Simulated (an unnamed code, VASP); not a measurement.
# Si85Ge9 (amorphous Si0.9Ge0.1) in two plane-wave programs, part 2 of 2

Wanted: the spread between two codes on one cell, functional and k mesh. Of the first pair: The structure shown is the start of the unnamed-code relaxation below; VASP solves that cell, so the two are compared at the walk's first step.

VASP 6.6.1 and the unnamed code.

So far: Starting point; the unnamed code: relaxation, PBE.

## Step 3: VASP: single point, PBE, start cell, pair 1

Level of this step: PBE; plane waves and PAW (Si, Ge_d) (VASP).

The same cell, functional, mesh and smearing now go to VASP, with its own data sets.

Lines of VASP's logs that name or quote its potential files are left out.

Input file INCAR:

```
SYSTEM = Si85Ge9
PREC = Accurate
ENCUT = 410
EDIFF = 1E-06
NELM = 120
ISMEAR = -1
SIGMA = 0.025
LREAL = Auto
ALGO = Normal
GGA = PE
NBANDS = 304
LORBIT = 11
LWAVE = .FALSE.
LCHARG = .FALSE.
ISIF = 2
LASPH = .TRUE.
GGA_COMPAT = .FALSE.
EFERMI = MIDGAP
NCORE = 2
```

Input file POSCAR:

```
Si85Ge9
1.0
   12.4022000000      0.0000000000      0.0000000000
    0.0000000000     12.4022000000      0.0000000000
    0.0000000000      0.0000000000     12.4022000000
Si Ge
85 9
Direct
    0.8993404396      0.7479398816      0.2945606425
    0.5665204560      0.4113060586      0.1776700908
    0.9054764477      0.2254196836      0.3432133009
    0.2295963619      0.2262018029      0.4869861799
    0.1445711245      0.7367483188      0.8890116270
    0.9008724259      0.5958297721      0.4218767638
    0.3363596781      0.2343374563      0.3282724033
    0.6163987035      0.2332489397      0.4258276757
    0.3270871297      0.0477818452      0.3551627937
    0.7324990727      0.7320072245      0.2125187467
    0.9412926739      0.9041299124      0.7092290078
    0.1364193450      0.5099095322      0.9990163036
    0.3923578075      0.1152214930      0.8786424989
    0.2124864943      0.7466578510      0.0720678589
    0.6450468465      0.9915176340      0.0243263292
    0.7952701940      0.7718711196      0.6863379078
    0.9408572673      0.9493073809      0.2974875425
    0.3733773040      0.9486300818      0.1966667204
    0.1941913531      0.9977665253      0.6867571882
    0.0979019851      0.7420780184      0.5341874829
    0.6079324636      0.9372288787      0.4337940043
    0.1267436423      0.5584815597      0.8124365032
    0.5956362581      0.7827966006      0.3417700085
    0.9323184596      0.6762832401      0.6018125816
    0.0847833449      0.0909193530      0.8242005451
    0.9368176614      0.2354824144      0.5816226153
    0.0744867846      0.0279063392      0.1566335005
    0.7328377223      0.3513005757      0.6673815936
    0.6160681169      0.6253890439      0.4799793585
    0.8155004757      0.4686829756      0.7889971134
[... 58 atom lines left out ...]
    0.2635983938      0.7134863169      0.6464820758
    0.7399171115      0.2353292158      0.9583380368
    0.7386189547      0.9579913241      0.5816306784
    0.0502491493      0.3344406638      0.9622808856
    0.0582396672      0.3631775008      0.6497395623
    0.0482978826      0.4838899550      0.3805534502
```

Input file KPOINTS:

```
Automatic mesh
0
Gamma
1 1 1
0 0 0
```

Potentials, in the order of the species: Si and Ge_d (PBE family, release 64).

Started as:

```sh
$ mpirun -np 8 vasp_gam
```

Numbers of over 12 decimals in the logs are rounded to 6 here.

Log:

```text
[banner, memory and clock lines left out]
running    8 mpi-ranks, on    1 nodes
[...]
LDA part: xc-table for (Slater+PW92), standard interpolation
 POSCAR, INCAR and KPOINTS ok, starting setup
[...]
entering main loop
       N       E                     dE             d eps       ncg     rms          rms(c)
DAV:   1     0.581915181628E+04    0.58192E+04   -0.14462E+05   688   0.183E+03
DAV:   2     0.818613235400E+03   -0.50005E+04   -0.47696E+04   608   0.494E+02
DAV:   3    -0.333700546704E+03   -0.11523E+04   -0.10572E+04   736   0.179E+02
DAV:   4    -0.473973993569E+03   -0.14027E+03   -0.13361E+03   776   0.660E+01
[...]
DAV:  17    -0.472931301215E+03   -0.32651E-05   -0.56558E-06   632   0.382E-03    0.256E-03
DAV:  18    -0.472931302243E+03   -0.10278E-05   -0.65260E-07   464   0.150E-03    0.129E-03
DAV:  19    -0.472931302593E+03   -0.35013E-06   -0.37841E-07   408   0.110E-03
   1 F= -.47293130E+03 E0= -.47288255E+03  d E =-.975004E-01
```

Hardware: 8 MPI ranks of Intel Xeon Platinum 8488C (Sapphire Rapids), shared host.

OUTCAR, selected parts (step 3):

```text
  FREE ENERGIE OF THE ION-ELECTRON SYSTEM (eV)
  ---------------------------------------------------
  free  energy   TOTEN  =      -472.9313025930 eV

  energy  without entropy=     -472.8338021701  energy(sigma->0) =     -472.88255238
```

The run ends at a pressure of 0.49 GPa, with forces up to 2.3 eV/Å.

## Step 4: Differences

Known differences besides the potentials themselves: the cutoff is 420 eV in the unnamed code and 410 eV in VASP (PREC = Accurate, projectors in real space). Total energies have different zeros and are not compared.

Forces on 8 of the 94 atoms, those with the largest forces and the largest differences (eV/Å; atoms numbered as in POSCAR):

```tsv
atom	unnamed code x, y, z	VASP x, y, z
Si2	0.042, 0.348, -2.280	0.039, 0.352, -2.274
Si4	-0.248, 1.912, -0.961	-0.246, 1.908, -0.962
Si9	-0.827, -0.095, -1.719	-0.818, -0.097, -1.713
Si23	0.698, -2.045, -0.314	0.697, -2.039, -0.314
Si40	-1.729, 1.139, -1.093	-1.725, 1.142, -1.088
Si72	0.745, -1.295, 0.107	0.738, -1.288, 0.101
Si75	1.746, 0.730, -0.527	1.743, 0.730, -0.524
Ge87	1.021, -1.514, 1.044	1.016, -1.513, 1.033
```

The forces differ by 3.1 meV/Å r.m.s., which is 0.4 % of the r.m.s. force of 0.705 eV/Å (both taken over all components).

## Step 5: unnamed code: relaxation, PBE

This run makes the geometry at which the two programs are then compared. The cell compared in this pair holds 1920.64 Å³, against 1907.64 Å³ for the pair before.

The structure compared here is the end of the unnamed-code relaxation.

This is the run of step 2 again, met here at its other cell.

## Step 6: VASP: single point, PBE, relaxed cell, pair 2

The same cell, functional, mesh and smearing now go to VASP, with its own data sets.

INCAR, as its differences from that of step 3:

```diff
@@ -2,3 +2,3 @@
 PREC = Accurate
-ENCUT = 410
+ENCUT = 500
 EDIFF = 1E-06
```

Input file POSCAR:

```
Si85Ge9
1.0
   12.4110610000      0.4531090000     -0.1929670000
    0.4531090000     12.4425720000      0.0963590000
   -0.1929670000      0.0963590000     12.4577470000
Si Ge
85 9
Direct
    0.8958900000      0.7359100000      0.2769000000
    0.5638500000      0.4234800000      0.1766200000
    0.9105200000      0.2188900000      0.3364500000
    0.2324900000      0.2525300000      0.4735400000
    0.1498400000      0.7578300000      0.8934100000
    0.9139600000      0.5923300000      0.4080100000
    0.3472800000      0.2352200000      0.3280200000
    0.6294000000      0.2145100000      0.4266300000
    0.3160500000      0.0448500000      0.3424200000
    0.7143400000      0.7155700000      0.2182300000
    0.9264600000      0.9004500000      0.7422400000
    0.1048900000      0.5098900000      0.0055900000
    0.3968900000      0.1223000000      0.8892300000
    0.2235800000      0.7677400000      0.0689800000
    0.6568500000      0.9851000000      0.0183400000
    0.8072400000      0.7750100000      0.6696700000
    0.9254900000      0.9233600000      0.3252500000
    0.4012600000      0.9463600000      0.2065700000
    0.1833800000      0.0148400000      0.6859200000
    0.0923000000      0.7567100000      0.5415300000
    0.5953900000      0.9346100000      0.4324100000
    0.1243000000      0.5801500000      0.8298400000
    0.6032500000      0.7584700000      0.3618000000
    0.9414200000      0.6623900000      0.5793700000
    0.0862800000      0.0936600000      0.8420500000
    0.9333500000      0.1718500000      0.5614700000
    0.0974200000      0.0447800000      0.1501200000
    0.7284400000      0.3627300000      0.6680400000
    0.6186800000      0.6111500000      0.4888600000
    0.8234600000      0.4787900000      0.7842400000
[... 58 atom lines left out ...]
    0.2583100000      0.7156200000      0.6437800000
    0.7468200000      0.2424600000      0.9624300000
    0.7215000000      0.9369600000      0.5822500000
    0.0500600000      0.3314200000      0.9657200000
    0.0394200000      0.3498300000      0.6392200000
    0.0607800000      0.4628300000      0.3678800000
```

KPOINTS is that of step 3.

Started as:

```sh
$ mpirun -np 8 vasp_gam
```

Log:

```text
[... set-up lines as in an earlier step ...]
 entering main loop
       N       E                     dE             d eps       ncg     rms          rms(c)
DAV:   1     0.643837035889E+04    0.64384E+04   -0.15853E+05   696   0.204E+03
DAV:   2     0.958327196938E+03   -0.54800E+04   -0.52260E+04   608   0.577E+02
DAV:   3    -0.321444779626E+03   -0.12798E+04   -0.11770E+04   736   0.196E+02
DAV:   4    -0.482479139550E+03   -0.16103E+03   -0.15424E+03   784   0.712E+01
[...]
DAV:  16    -0.482421711530E+03   -0.47323E-05   -0.62814E-06   664   0.466E-03    0.304E-03
DAV:  17    -0.482421712979E+03   -0.14487E-05   -0.10196E-06   432   0.208E-03    0.163E-03
DAV:  18    -0.482421713328E+03   -0.34894E-06   -0.37411E-07   384   0.141E-03
   1 F= -.48242171E+03 E0= -.48241033E+03  d E =-.227598E-01
```

Parts of OUTCAR (step 6):

```text
  FREE ENERGIE OF THE ION-ELECTRON SYSTEM (eV)
  ---------------------------------------------------
  free  energy   TOTEN  =      -482.4217133278 eV

  energy  without entropy=     -482.3989535322  energy(sigma->0) =     -482.41033343
```

The run ends at a pressure of -0.08 GPa, with forces up to 0.035 eV/Å.

## Step 7: Differences

What differs besides the data sets and the points named for the pairs above, as far as they apply: the cutoff is 420 eV in the unnamed code and 500 eV in VASP (PREC = Accurate, projectors in real space). Total energies have different zeros and are not compared.

Both answers:

```tsv
quantity	unnamed code	VASP	difference
pressure (GPa)	0.01	-0.08	+0.08
gap on the k mesh (eV)	0.140	0.140	0.000
```

The largest component of a force difference here is 9 meV/Å. A gap on the mesh is an upper bound, since the band edges may lie between its points.

## Step 8: Results

| Property | Result |
| --- | --- |
| r.m.s. force difference (single point, PBE, start cell, pair 1) | 0.44 % of the r.m.s. force |
| difference in gap on the k mesh (single point, PBE, relaxed cell, pair 2) | 2.0e-4 eV |

What this shows: The r.m.s. force difference is 0.44 % of the r.m.s. force (single point, PBE, start cell, pair 1), within the 3 % picked in this series as the mark of a large difference. Such differences can come from data sets, numerical settings and the points named under the comparisons, not from the functional's error against experiment.

[Lines on the potential files, build, host, timing and source positions are cut from VASP's logs without a mark.]

[Logs are printed without paths, hosts, clocks, repeated set-up lines and the standing remarks that a program may print on its own settings, such as how far it seeks lower states.]

[Hosts, paths, dates, database ids (printed as entryN), source tags and the programs' standing remarks are cut or masked in the printed files.]

[VASP runs that did not converge can be left out without a line of their own.]
